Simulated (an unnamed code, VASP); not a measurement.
# Ta2Al (Ta2Al in the C11b ordering) in two plane-wave programs, part 2 of 2

Aim: how closely do two programs agree when they are given the same cell, functional and k mesh? The cell is generated by rule, not measured, and may not be a known phase. The cell is taken from a series of runs on this material, whose earlier steps may have relaxed, scaled, displaced or heated it; both programs get it as it stands.

VASP 6.6.1 and the unnamed code.

So far: The starting structure; the unnamed code: relaxation of cell and atoms, PBEsol, pair 1; VASP: relaxation of cell and atoms, PBEsol, pair 1; Comparison.

**5. VASP: relaxation of cell and atoms, PBEsol, pair 2**

Level of this step: PBEsol; plane waves and PAW (Al, Ta_pv); invented cell (VASP).

The relaxed volume is the usual yardstick between codes: in a stiff, nearly cubic crystal its relative difference is about their pressure difference at one cell divided by the bulk modulus.

Input file INCAR:

```
SYSTEM = Ta2Al
PREC = Accurate
ENCUT = 500
EDIFF = 1E-07
NELM = 120
ISMEAR = 0
SIGMA = 0.1
LREAL = .FALSE.
ALGO = Normal
GGA = PS
NBANDS = 18
LASPH = .TRUE.
LORBIT = 11
LWAVE = .FALSE.
LCHARG = .FALSE.
ISIF = 3
IBRION = 2
NSW = 80
EDIFFG = -0.005
GGA_COMPAT = .FALSE.
NELMIN = 4
KPAR = 2
```

Input file POSCAR:

```
Ta2Al
1.0
    3.4013030000      0.0000000000      0.0000000000
    0.0000000000      3.4013030000      0.0000000000
    1.7006520000      1.7006520000      4.4153880000
Al Ta
1 2
Direct
    0.0000000000      0.0000000000      0.0000000000
    0.6680494600      0.6680494600      0.6639008848
    0.3319505400      0.3319505400      0.3360991152
```

Input file KPOINTS:

```
Automatic mesh
0
Gamma
10 10 10
0 0 0
```

PAW data sets: Al and Ta_pv (PBE family, release 64).

Started as:

```
> mpirun -np 2 vasp_std
```

Numbers of over 12 decimals in the logs are rounded to 6 here.

Output:

```text
[banner, memory and clock lines left out]
running    2 mpi-ranks, on    1 nodes
[...]
[... a notice as in an earlier step ...]

 LDA part: xc-table for (Slater+PW92), standard interpolation
 POSCAR, INCAR and KPOINTS ok, starting setup
[...]
entering main loop
       N       E                     dE             d eps       ncg     rms          rms(c)
DAV:   1     0.174741383378E+03    0.17474E+03   -0.13074E+04  3696   0.127E+03
DAV:   2    -0.256673263259E+02   -0.20041E+03   -0.19754E+03  4410   0.358E+02
DAV:   3    -0.306939993896E+02   -0.50267E+01   -0.48952E+01  4770   0.521E+01
DAV:   4    -0.307557353160E+02   -0.61736E-01   -0.61565E-01  4628   0.562E+00
[...]
DAV:  11    -0.295326333551E+02    0.54550E-06   -0.18533E-05  4490   0.281E-02    0.724E-03
DAV:  12    -0.295326318023E+02    0.15528E-05   -0.99838E-07  4872   0.884E-03    0.183E-03
DAV:  13    -0.295326318614E+02   -0.59174E-07   -0.41146E-08  2554   0.137E-03
   1 F= -.29532632E+02 E0= -.29525881E+02  d E =-.295326E+02
[... from here on, the cycles between the ionic steps are left out ...]
   2 F= -.29533358E+02 E0= -.29526412E+02  d E =-.725851E-03
   3 F= -.29533368E+02 E0= -.29526445E+02  d E =-.736189E-03
   4 F= -.29533311E+02 E0= -.29526326E+02  d E =0.571593E-04
   5 F= -.29533423E+02 E0= -.29526475E+02  d E =-.549503E-04
[...]
reached required accuracy - stopping structural energy minimisation
```

OUTCAR, selected parts (step 5):

```text
  Total        0.0023686      0.0023686     -0.0012049     -0.0000000     -0.0000000     -0.0000000
  in kB        0.0741901      0.0741901     -0.0377397     -0.0000000     -0.0000000     -0.0000000
  external PRESSURE =       0.0368802 kB  Pullay stress =       0.0000000 kB

 POSITION                                       TOTAL-FORCE (eV/Angst)
 -----------------------------------------------------------------------------------
      0.00000      0.00000      0.00000         0.000000     -0.000000      0.000000
      3.40934      3.40934      2.91953         0.000000      0.000000      0.003848
      1.70467      1.70467      1.48118        -0.000000     -0.000000     -0.003848
 -----------------------------------------------------------------------------------
    total drift:                                0.000000      0.000000      0.000000

  FREE ENERGIE OF THE ION-ELECTRON SYSTEM (eV)
  ---------------------------------------------------
  free  energy   TOTEN  =       -29.5334230006 eV

  energy  without entropy=      -29.5195278324  energy(sigma->0) =      -29.52647542

[... 1 part as in an earlier step ...]

[... 3 further parts left out ...]
[key lines of the parts left out:]
E-fermi :   6.2931
```

**6. The unnamed code: relaxation of cell and atoms, PBEsol, pair 2**

The same cell, functional, mesh and smearing now go to the unnamed code, which takes its cutoff from its data sets.

The cell is taken from a series of runs on this material, whose earlier steps may have relaxed, scaled, displaced or heated it; both programs get it as it stands.

Input file input.yaml:

```yaml
crystal:
  lattice:
    - [3.4013030831, 0.0, 0.0]
    - [0.0, 3.4013030831, 0.0]
    - [1.7006515415, 1.7006515415, 4.4153884575]
  atoms:
    - { symbol: Al, position: [0.0, 0.0, 0.0] }
    - { symbol: Ta, position: [0.6680495803, 0.6680495803, 0.6639008394] }
    - { symbol: Ta, position: [0.3319504197, 0.3319504197, 0.3360991606] }
kpoints:
  mp_grid: { grid: [10, 10, 10] }
hamiltonian:
  xc: pbesol
scf:
  occupations: { method: gaussian, width: 0.1 }
output:
  forces: true
  stress: true
  eigenvalues: true
relax:
  adjacent_minimum: "off"
  f_tol: 0.005
  max_steps: 80
  cell: { stress_tol: 0.05 }
```

Started as:

```
> dft run input.yaml --threads 4 --pin off --max-ram 8192MiB --backend cpu --events-out ev --progress --plain --runs-dir out
```

Output:

```text
[...]
Crystal: 3 atoms, lattice volume = 51.081 Å³
Basis set: ecut = 420 eV, 1015 PW (Γ), exchange–correlation on 48×48×72 points (8 copies of the dense FFT grid, shifted against one another)
Bands: 19, of which v1, the nominal top of the filled ones, is band 15 counted from 1 (14 counted from 0)
Symmetry: 16 space group operations
[...]
k-points: 102 of 1000
[...]
--- Relaxed structure (5 steps of the walk, 4 accepted, 1 SCFs on fresh bases) ---
[...]
cell:  # Å, volume = 51.1051 Å³
    - [3.408377, 0, 1.929825099620121e-11]
    - [0, 3.408377, 1.929825197721858e-11]
    - [1.704189, 1.704189, 4.399151]
  atoms:
    - { symbol: Al, position: [0, 0, 0] }
    - { symbol: Ta, position: [0.668188, 0.668188, 0.663624] }
    - { symbol: Ta, position: [0.331812, 0.331812, 0.336376] }
[key lines of the parts left out:]
SCF converged after 8 iterations
Free energy (F): -20137.883096 eV
Fermi energy:    15.554547 eV
P = ⅓ Tr σ = 0.0001 GPa (0.001 kbar)
```

Wall time 9.7 s (4 threads of Arm Neoverse V1, shared host); peak memory 0.41 GiB.

**7. Side by side**

What differs besides the data sets and the points named for the pairs above, as far as they apply: the data sets hold 29 valence electrons in the unnamed code (on its default PAW (the set named soft_2) files) and 25 in VASP. Total energies have different zeros and are not compared.

Both answers:

```
                                         quantity  unnamed  VASP  difference
                                      volume (Å³)   51.11  51.15     -0.09 %
edge a after relaxation, in the typed setting (Å)   3.408  3.409     -0.03 %
edge c after relaxation, in the typed setting (Å)   5.016  5.018     -0.03 %
```

**8. The unnamed code: zone-centre phonons, PBEsol**

Second derivatives magnify differences that forces hide, and they need a tight electronic threshold.

The cell is taken from a series of runs on this material, whose earlier steps may have relaxed, scaled, displaced or heated it; both programs get it as it stands.

Input file input.yaml:

```yaml
crystal:
  lattice:
    - [3.4090784622, 0.0, 0.0]
    - [0.0, 3.4090784622, 0.0]
    - [1.7045392311, 1.7045392311, 4.3955329149]
  atoms:
    - { symbol: Al, position: [0.0, 0.0, 0.0] }
    - { symbol: Ta, position: [0.6680069301, 0.6680069301, 0.6639861398] }
    - { symbol: Ta, position: [0.3319930699, 0.3319930699, 0.3360138602] }
kpoints:
  mp_grid: { grid: [6, 6, 6] }
hamiltonian:
  xc: pbesol
scf:
  occupations: { method: methfessel_paxton, width: 0.2 }
output:
  eigenvalues: true
phonons:
  method: dfpt
  qmesh: [2, 2, 2]
  temperatures: { t_max: 1000, t_step: 50 }
  qpath:
    path:
      - [[0.0, 0.0, 0.0], [0.5, 0.5, 0.5], [0.5, 0.5, 0.75], [0.5, 0.0, 0.5], [0.0, 0.0, 0.0], [0.0, 0.0, 0.5], [0.42480985, 0.0, 0.71240493]]
      - [[0.57519015, 0.0, 0.28759507], [0.0, 0.0, 0.0]]
      - [[0.5, 0.5, 0.5], [0.57519015, 0.42480985, 0.5]]
      - [[0.42480985, 0.42480985, 0.92480985], [0.0, 0.0, 0.5]]
    npoints: 10
```

Output:

```text
[...]
Crystal: 3 atoms, lattice volume = 51.084 Å³
Basis set: ecut = 420 eV, 1015 PW (Γ), exchange–correlation on 72×72×72 points (8 copies of the dense FFT grid, shifted against one another)
Bands: 19, of which v1, the nominal top of the filled ones, is band 15 counted from 1 (14 counted from 0)
Symmetry: 16 space group operations
k-points: 30 of 216
[...]
largest difference from the sums on the solved wave vectors: F 6.83e-2 eV, S 1.01e-4 and C_V 3.23e-5 eV/K
  zero-point energy: 0.098030 eV/cell   skipped modes (ω ≤ 0): 3   left out of the sums: 5.95e-5 of the cell's modes: C_V's classical limit lies that fraction below 3 k_B per atom; for a crystal, a wire or a layer, F and S can be off by more, and a phonons.interpolated_qmesh denser along its periods is the remedy for the sampling
[key lines of the parts left out:]
SCF converged after 8 iterations
Free energy (F): -20137.877191 eV
Fermi energy:    15.582590 eV
```

Wall time 26 s (4 threads of Arm Neoverse V1, shared host); peak memory 0.57 GiB.

**9. VASP: zone-centre phonons, PBEsol**

The same cell, functional, mesh and smearing now go to VASP, with its own data sets.

Input file INCAR:

```
SYSTEM = Ta2Al
PREC = Accurate
ENCUT = 500
EDIFF = 1E-08
NELM = 120
ISMEAR = 1
SIGMA = 0.2
LREAL = .FALSE.
ALGO = Normal
GGA = PS
NBANDS = 18
LASPH = .TRUE.
LORBIT = 11
LWAVE = .FALSE.
LCHARG = .FALSE.
ISIF = 2
IBRION = 8
GGA_COMPAT = .FALSE.
KPAR = 2
```

Input file POSCAR:

```
Ta2Al
1.0
    3.4090784622      0.0000000000      0.0000000000
    0.0000000000      3.4090784622      0.0000000000
    1.7045392311      1.7045392311      4.3955329149
Al Ta
1 2
Direct
    0.0000000000      0.0000000000      0.0000000000
    0.6680069301      0.6680069301      0.6639861398
    0.3319930699      0.3319930699      0.3360138602
```

Input file KPOINTS:

```
Automatic mesh
0
Gamma
6 6 6
0 0 0
```

Started as:

```
> mpirun -np 2 vasp_std
```

Output:

```text
[... set-up lines as in an earlier step ...]
 entering main loop
       N       E                     dE             d eps       ncg     rms          rms(c)
DAV:   1     0.175461440114E+03    0.17546E+03   -0.13058E+04  1096   0.126E+03
DAV:   2    -0.258429942486E+02   -0.20130E+03   -0.19827E+03  1298   0.359E+02
DAV:   3    -0.306857039528E+02   -0.48427E+01   -0.47784E+01  1340   0.517E+01
DAV:   4    -0.307461288343E+02   -0.60425E-01   -0.59927E-01  1432   0.560E+00
[...]
DAV:  13    -0.295275080657E+02   -0.42615E-07   -0.29884E-08  1324   0.139E-03    0.556E-04
DAV:  14    -0.295275080513E+02    0.14331E-07   -0.70111E-09   762   0.824E-04    0.273E-04
DAV:  15    -0.295275080586E+02   -0.72550E-08   -0.16359E-09   670   0.326E-04
   1 F= -.29527508E+02 E0= -.29524940E+02  d E =-.770498E-02
 Linear response reoptimize wavefunctions to high precision
DAV:   1    -0.295275080601E+02   -0.15411E-08   -0.24301E-10   700   0.140E-04
DAV:   2    -0.295275080601E+02    0.69122E-10   -0.41854E-11   648   0.488E-05
 Linear response DOF=           4
 Linear response progress:
[...]
RMM:  11    -0.177775722783E+00   -0.92048E-07    0.13491E-08  5224   0.299E-04    0.129E-05
RMM:  12    -0.177775751500E+00   -0.28718E-07    0.41328E-09  5124   0.228E-04    0.367E-06
RMM:  13    -0.177775749973E+00    0.15277E-08   -0.17851E-08  5326   0.188E-04    0.186E-06
 first order change of Fermi-energy  -0.54423E-04
 force on displaced ion       2 direction 1 :  -8.351  -0.000   0.004
 Linear response progress:
  Degree of freedom:   4/  4
       N       E                     dE             d eps       ncg     rms          rms(c)
RMM:   1    -0.160640626350E+00   -0.16064E+00    0.13257E+01  1118   0.275E+01
RMM:   2    -0.196602992536E+00   -0.35962E-01   -0.41726E-02  1696   0.167E+00    0.173E-01
RMM:   3    -0.196085059040E+00    0.51793E-03   -0.45299E-03  1874   0.334E-01    0.110E-01
RMM:   4    -0.195795231324E+00    0.28983E-03   -0.74888E-04  1925   0.158E-01    0.619E-02
[...]
RMM:  14    -0.195304710375E+00   -0.52402E-07   -0.23667E-07  2202   0.191E-04    0.442E-06
RMM:  15    -0.195304737110E+00   -0.26735E-07   -0.18068E-07  2350   0.178E-04    0.209E-06
RMM:  16    -0.195304731759E+00    0.53505E-08   -0.95607E-08  2334   0.167E-04    0.893E-07
 first order change of Fermi-energy   0.34671E+00
 force on displaced ion       2 direction 3 :   0.000   0.000  -8.994
 Linear response finished
```

Parts of OUTCAR (step 9):

```text
  Total       -0.0688082     -0.0688082      0.2105363      0.0000000      0.0000000     -0.0000000
  in kB       -2.1580688     -2.1580688      6.6031645      0.0000000      0.0000000     -0.0000000
  external PRESSURE =       0.7623423 kB  Pullay stress =       0.0000000 kB

 POSITION                                       TOTAL-FORCE (eV/Angst)
 -----------------------------------------------------------------------------------
      0.00000      0.00000      0.00000         0.000000      0.000000      0.000000
      3.40908      3.40908      2.91857         0.000000      0.000000      0.021757
      1.70454      1.70454      1.47696         0.000000      0.000000     -0.021757
 -----------------------------------------------------------------------------------
    total drift:                                0.000000      0.000000      0.000000

[... 2 further parts left out ...]
```

The k-mesh is coarse for a metal.

**10. Differences**

What differs besides the data sets and the points named for the pairs above, as far as they apply: VASP's run holds the zone centre alone; the data sets hold 29 valence electrons in the unnamed code (on its default PAW (the set named soft_2) files) and 25 in VASP. Total energies have different zeros and are not compared.

Both answers:

```
                  quantity  unnamed  VASP  difference
optical mode 1 to 2 (cm⁻¹)   138.7  139.3     -0.40 %
     optical mode 3 (cm⁻¹)   142.0  142.7     -0.48 %
optical mode 4 to 5 (cm⁻¹)   286.5  286.9     -0.13 %
     optical mode 6 (cm⁻¹)   309.9  310.5     -0.22 %
```

Modes are paired by rising frequency, not by their patterns, so a pair may set unlike modes beside each other; they are those without the splitting of longitudinal modes.

**11. Results**

| Property | Result |
| --- | --- |
| difference in volume (relaxation of cell and atoms, PBEsol, pair 1) | -0.10 % |
| difference in volume (relaxation of cell and atoms, PBEsol, pair 2) | -0.092 % |
| r.m.s. difference of the optical zone-centre modes, each program's sorted by frequency (zone-centre phonons, PBEsol) | 0.56 cm⁻¹ |

In words: The difference in volume is -0.10 % (relaxation of cell and atoms, PBEsol, pair 1), within the 1.2 % picked in this series as the mark of a large difference, as far as the stopping tolerances let one tell. The data sets hold unlike numbers of valence electrons (29 in the unnamed code and 25 in VASP), so part of the differences may come from the potentials. 2 further pairs of this series are not shown here. Such differences can come from data sets, numerical settings and the points named under the comparisons, not from the functional's error against experiment.

[Lines on the potential files, build, host, timing and source positions are cut from VASP's logs without a mark.]

[Logs are printed without paths, hosts, clocks, repeated set-up lines and the standing remarks that a program may print on its own settings, such as how far it seeks lower states.]

[Hosts, paths, dates, database ids (printed as entryN), source tags and the programs' standing remarks are cut or masked in the printed files.]

[VASP runs that did not converge can be left out without a line of their own.]
